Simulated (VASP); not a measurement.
Given:

```xyz
2
Lattice="0.0000 3.3618 3.3618 3.3618 0.0000 3.3618 3.3618 3.3618 0.0000" Properties=species:S:1:pos:R:3 pbc="T T T"
Sr     0.0000     0.0000     0.0000
Te     3.3618     3.5618     3.3618
```

All values below come from PBE GGA, VASP's PBE PAW potentials (set 64) (plane waves; VASP 6.6.1). Run with 480 eV cut-off, 6×6×6 Γ-centred mesh, Gaussian smearing of 0.050 eV, potentials Sr_sv Te.

**Question.** Give the force on each atom (eV/Å).

**Answer.** 
```json
[
 {"atom": "Sr1", "Fx": "0.000", "Fy": "0.522", "Fz": "0.000"},
 {"atom": "Te2", "Fx": "0.000", "Fy": "-0.522", "Fz": "0.000"}
]
```

**Question.** Give the stress tensor in GPa (positive for a compressed cell).

**Answer.** 
```
-0.09   0.00   0.00
 0.00   1.39   0.00
 0.00   0.00  -0.09
```
The pressure is its mean diagonal, 0.40 GPa.

The compound is SrTe in the rock salt structure. This cell was strained or had an atom moved on purpose.
